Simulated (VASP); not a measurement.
Input of a VASP 6.6.1 run:

Contents of INCAR:

```
  PREC = Accurate
  ENCUT = 600
  EDIFF = 1E-7
  ISMEAR = 0
  SIGMA = 0.1
  LREAL = False
  LASPH = True
  NELM = 100
  ALGO = Normal
  ISIF = 3
  LWAVE = False
  LCHARG = False
  GGA = PE
  IBRION = 2
  NSW = 90
  EDIFFG = -0.04
```

KPOINTS

```
Automatic mesh
0
Gamma
  6 6 2
```

POSCAR

```
LiTaBr4
1.0
    4.2384045700      0.0000000000      0.0000000000
   -2.1192022800      3.6705660300      0.0000000000
    0.0000000000      0.0000000000      8.7829358100
Li Ta Br
1 1 4
Direct
    0.0000000000      0.0000000000      0.5000000000
    0.0000000000      0.0000000000      0.0000000000
    0.3333333300      0.6666666700      0.7366909400
    0.3333333300      0.6666666700      0.2633090600
    0.6666666700      0.3333333300      0.7366909400
    0.6666666700      0.3333333300      0.2633090600
```

Potentials or basis: VASP PAW PBE potentials, release 64 (Li_sv, Ta_pv, Br).

Launch:

```sh
$ cat potpaw_PBE.64/Li_sv/POTCAR potpaw_PBE.64/Ta_pv/POTCAR potpaw_PBE.64/Br/POTCAR > POTCAR
$ mpirun -np 1 vasp_std > vasp.out
```

(1) Estimate the relaxed cell.

(2) Predict the relaxed volume.

Answers

(1) a = 5.009 Å, b = 5.009 Å, c = 6.803 Å, α = 90.00°, β = 90.00°, γ = 120.00°.

(2) 24.64 Å³/atom.

Caveat: the cutoff is under 1.25 times the usual one of these potentials, so pressure, stress and relaxed cells hold a basis-set (Pulay) error.

Timing: the PBE cell relaxation behind this (6 atoms in its input) took 20 min of wall time on one MPI rank of Intel Xeon Platinum 8259CL (Skylake/Cascade Lake). The host was shared with other jobs.
